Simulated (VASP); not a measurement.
Method: r2SCAN meta-GGA, VASP's PBE PAW potentials (set 64) (plane waves; VASP 6.6.1).

A VASP calculation is set up with these files.

**KPOINTS**
```
Automatic mesh
0
Gamma
15 15 15
0 0 0
```

INCAR:
```
# general
SYSTEM =Ru
PREC   =Accurate
ENCUT  =400
LREAL  =.FALSE.   # projection in real space or not
LASPH  =.TRUE.

# electronic loop
EDIFF  =1E-6   # SCF stop (eV)
NELM   =100   # most electronic steps
ALGO   =Normal
LMAXMIX=4
LMIXTAU=.TRUE.

# smearing
ISMEAR =1   # Methfessel-Paxton
SIGMA  =0.1

# functional
METAGGA=R2SCAN

# ions
IBRION =2
NSW    =60
ISIF   =3   # ions, shape and volume
EDIFFG =-0.01   # ionic stop

# output
LWAVE  =.FALSE.
LCHARG =.FALSE.
```

POSCAR:
```
Ru
1
    0.0000000000     1.8956900000     1.8956900000
    1.8956900000     0.0000000000     1.8956900000
    1.8956900000     1.8956900000     0.0000000000
Ru
1
Direct
  0.0000000000   0.0000000000   0.0000000000
```

POTCAR, in this order: Ru_pv (PBE.64 set). Program: vasp_std.

The resulting files:

OUTCAR:
```
 ion  position               nearest neighbor table
   1  0.000  0.000  0.000-
  LATTYP: Found a face centered cubic cell.
 ALAT       =     3.7913800000
 Subroutine PRICEL returns:
 Original cell was already a primitive cell.
 Subroutine GETGRP returns: Found 48 space group operations
The static configuration has the point symmetry O_h .
The dynamic configuration has the point symmetry O_h .
 Subroutine INISYM returns: Found 48 space group operations
 Subroutine IBZKPT returns following result:
 Found    120 irreducible k-points:

 Following reciprocal coordinates:
            Coordinates               Weight
  0.000000  0.000000  0.000000      1.000000
  0.066667  0.000000  0.000000      8.000000
  0.133333  0.000000  0.000000      8.000000
  0.200000  0.000000  0.000000      8.000000
  0.266667  0.000000  0.000000      8.000000
  0.333333  0.000000  0.000000      8.000000
  0.400000  0.000000  0.000000      8.000000
  0.466667  0.000000  0.000000      8.000000
  0.066667  0.066667  0.000000      6.000000
  0.133333  0.066667  0.000000     24.000000
  0.200000  0.066667  0.000000     24.000000
  0.266667  0.066667  0.000000     24.000000
  0.333333  0.066667  0.000000     24.000000
  0.400000  0.066667  0.000000     24.000000
  0.466667  0.066667  0.000000     24.000000
 -0.466667  0.066667  0.000000     24.000000
 -0.400000  0.066667  0.000000     24.000000
 -0.333333  0.066667  0.000000     24.000000
 -0.266667  0.066667  0.000000     24.000000
 -0.200000  0.066667  0.000000     24.000000
 -0.133333  0.066667  0.000000     24.000000
 -0.066667  0.066667  0.000000     12.000000
  0.133333  0.133333  0.000000      6.000000
  0.200000  0.133333  0.000000     24.000000
  0.266667  0.133333  0.000000     24.000000
  0.333333  0.133333  0.000000     24.000000
  0.400000  0.133333  0.000000     24.000000
  0.466667  0.133333  0.000000     24.000000
 -0.466667  0.133333  0.000000     24.000000
 -0.400000  0.133333  0.000000     24.000000
 -0.333333  0.133333  0.000000     24.000000
 -0.266667  0.133333  0.000000     24.000000
 -0.200000  0.133333  0.000000     24.000000
 -0.133333  0.133333  0.000000     12.000000
  0.200000  0.200000  0.000000      6.000000
  0.266667  0.200000  0.000000     24.000000
  0.333333  0.200000  0.000000     24.000000
  0.400000  0.200000  0.000000     24.000000
  0.466667  0.200000  0.000000     24.000000
 -0.466667  0.200000  0.000000     24.000000
   k-points           NKPTS =    120   k-points in BZ     NKDIM =    120   number of bands    NBANDS=     11
   number of dos      NEDOS =    301   number of ions     NIONS =      1
   total plane-waves  NPLWV =   5832
   dimension x,y,z NGX =    18 NGY =   18 NGZ =   18
   dimension x,y,z NGXF=    36 NGYF=   36 NGZF=   36
   ions per type =               1
   PREC   = accura    normal or accurate (medium, high low for compatibility)
   ISTART =      0    job   : 0-new  1-cont  2-samecut
   ICHARG =      2    charge: 1-file 2-atom 10-const
   ISPIN  =      1    spin polarized calculation?
   LNONCOLLINEAR =      F non collinear calculations
   LSORBIT =      F    spin-orbit coupling
   INIWAV =      1    electr: 0-lowe 1-rand  2-diag
   ENCUT  =  400.0 eV  29.40 Ry    5.42 a.u.   4.37  4.37  4.37*2*pi/ulx,y,z
   NELM   =    100;   NELMIN=  2; NELMDL= -5     # of ELM steps
   EDIFF  = 0.1E-05   stopping-criterion for ELM
   LREAL  =      F    real-space projection
   NLSPLINE    = F    spline interpolate recip. space projectors
   LMAXMIX     =    4 max onsite mixed and CHGCAR
   VOSKOWN=      0    Vosko Wilk Nusair interpolation
...
```

### OSZICAR
```
       N       E                     dE             d eps       ncg     rms          rms(c)
DAV:   1     0.666361560125E+02    0.66636E+02   -0.76983E+03  2696   0.113E+03
DAV:   2    -0.294221593141E+02   -0.96058E+02   -0.92234E+02  2739   0.323E+02
DAV:   3    -0.306194577831E+02   -0.11973E+01   -0.11830E+01  3099   0.397E+01
DAV:   4    -0.306235973428E+02   -0.41396E-02   -0.41389E-02  2907   0.253E+00
DAV:   5    -0.306236181331E+02   -0.20790E-04   -0.20790E-04  2991   0.178E-01    0.159E+01
DAV:   6    -0.248118658984E+02    0.58118E+01   -0.67664E+00  2793   0.348E+01    0.122E+00
DAV:   7    -0.253121163183E+02   -0.50025E+00   -0.48889E-01  2679   0.827E+00    0.206E+00
DAV:   8    -0.253072557544E+02    0.48606E-02   -0.50002E-02  2880   0.307E+00    0.703E-01
DAV:   9    -0.253094386593E+02   -0.21829E-02   -0.45504E-02  2835   0.265E+00    0.524E-01
DAV:  10    -0.253087599141E+02    0.67875E-03   -0.59763E-03  2805   0.855E-01    0.334E-01
DAV:  11    -0.253094728448E+02   -0.71293E-03   -0.41893E-03  2763   0.823E-01    0.306E-02
DAV:  12    -0.253094693103E+02    0.35345E-05   -0.95715E-04  2856   0.255E-01    0.360E-02
DAV:  13    -0.253096253253E+02   -0.15601E-03   -0.62159E-05  2823   0.793E-02    0.137E-02
DAV:  14    -0.253097404119E+02   -0.11509E-03   -0.31897E-05  2856   0.512E-02    0.318E-03
DAV:  15    -0.253097366329E+02    0.37790E-05   -0.15480E-06  2931   0.108E-02    0.138E-03
DAV:  16    -0.253097400370E+02   -0.34041E-05   -0.69641E-08  1359   0.295E-03    0.327E-04
DAV:  17    -0.253097387845E+02    0.12525E-05   -0.78909E-08  1329   0.248E-03    0.109E-04
DAV:  18    -0.253097400649E+02   -0.12803E-05   -0.31549E-09  1329   0.628E-04    0.636E-05
DAV:  19    -0.253097396306E+02    0.43428E-06   -0.24377E-10  1329   0.217E-04
   1 F= -.25309740E+02 E0= -.25309575E+02  d E =-.253097E+02
       N       E                     dE             d eps       ncg     rms          rms(c)
DAV:   1    -0.253519848713E+02   -0.42245E-01   -0.84723E-01  2700   0.139E+01    0.179E+00
DAV:   2    -0.253063081683E+02    0.45677E-01   -0.10746E-01  2709   0.436E+00    0.258E-01
DAV:   3    -0.253073357569E+02   -0.10276E-02   -0.36016E-03  2859   0.789E-01    0.139E-01
DAV:   4    -0.253072008205E+02    0.13494E-03   -0.18102E-03  2733   0.483E-01    0.144E-01
DAV:   5    -0.253083145753E+02   -0.11138E-02   -0.51019E-04  2733   0.291E-01    0.225E-02
DAV:   6    -0.253081814488E+02    0.13313E-03   -0.53794E-05  2883   0.910E-02    0.204E-02
DAV:   7    -0.253083068523E+02   -0.12540E-03   -0.40606E-05  2784   0.841E-02    0.376E-03
DAV:   8    -0.253083068832E+02   -0.30950E-07   -0.12399E-06  2116   0.116E-02
   2 F= -.25308307E+02 E0= -.25308147E+02  d E =0.143275E-02
       N       E                     dE             d eps       ncg     rms          rms(c)
DAV:   1    -0.253346964348E+02   -0.26390E-01   -0.48826E-01  2703   0.106E+01    0.126E+00
DAV:   2    -0.253087910533E+02    0.25905E-01   -0.61983E-02  2712   0.327E+00    0.205E-01
DAV:   3    -0.253092756964E+02   -0.48464E-03   -0.22252E-03  2841   0.618E-01    0.986E-02
DAV:   4    -0.253092279923E+02    0.47704E-04   -0.10661E-03  2745   0.371E-01    0.103E-01
DAV:   5    -0.253098810939E+02   -0.65310E-03   -0.23635E-04  2730   0.199E-01    0.233E-02
DAV:   6    -0.253098816996E+02   -0.60572E-06   -0.20093E-05  2937   0.457E-02    0.111E-02
DAV:   7    -0.253098914118E+02   -0.97122E-05   -0.27606E-05  2790   0.690E-02    0.372E-03
DAV:   8    -0.253099043124E+02   -0.12901E-04   -0.34514E-06  2730   0.241E-02    0.315E-04
DAV:   9    -0.253099036581E+02    0.65426E-06   -0.44600E-08  1329   0.269E-03
   3 F= -.25309904E+02 E0= -.25309740E+02  d E =-.164028E-03
```

### OUTCAR
```
------------------------ aborting loop because EDIFF is reached ----------------------------------------
  FORCE on cell =-STRESS in cart. coord.  units (eV):
  Direction    XX          YY          ZZ          XY          YZ          ZX
  --------------------------------------------------------------------------------------
  Total        0.0012170      0.0012170      0.0012170      0.0000000      0.0000000      0.0000000
  in kB        0.1435958      0.1435958      0.1435958      0.0000000      0.0000000      0.0000000
  external PRESSURE =       0.1435958 kB  Pullay stress =       0.0000000 kB
  volume of cell :       13.58
      direct lattice vectors                 reciprocal lattice vectors
    -0.000000000  1.893555827  1.893555827    -0.264053477  0.264053477  0.264053477
     1.893555827  0.000000000  1.893555827     0.264053477 -0.264053477  0.264053477
     1.893555827  1.893555827 -0.000000000     0.264053477  0.264053477 -0.264053477
 POSITION                                       TOTAL-FORCE (eV/Angst)
 -----------------------------------------------------------------------------------
      0.00000      0.00000      0.00000        -0.000000     -0.000000      0.000000
 -----------------------------------------------------------------------------------
    total drift:                                0.000000      0.000000      0.000000
  FREE ENERGIE OF THE ION-ELECTRON SYSTEM (eV)
  ---------------------------------------------------
  free  energy   TOTEN  =       -25.3099036581 eV

  energy  without entropy=      -25.3094131342  energy(sigma->0) =      -25.30974015

 reached required accuracy - stopping structural energy minimisation
```
(Selected blocks of OUTCAR.)

### CONTCAR
```
Ru
   1.00000000000000
    -0.0000000000000000    1.8935558273749702    1.8935558273749702
     1.8935558273749702    0.0000000000000000    1.8935558273749702
     1.8935558273749702    1.8935558273749702   -0.0000000000000000
  Ru
     1
Direct
     0.0000000000000000    0.0000000000000000    0.0000000000000000
```

The structure comes from a computed database's Ru entry (Fm-3m); how it stands against other phases isn't given here. This run relaxes it. Symmetry was kept, so distortions that lower it aren't found.
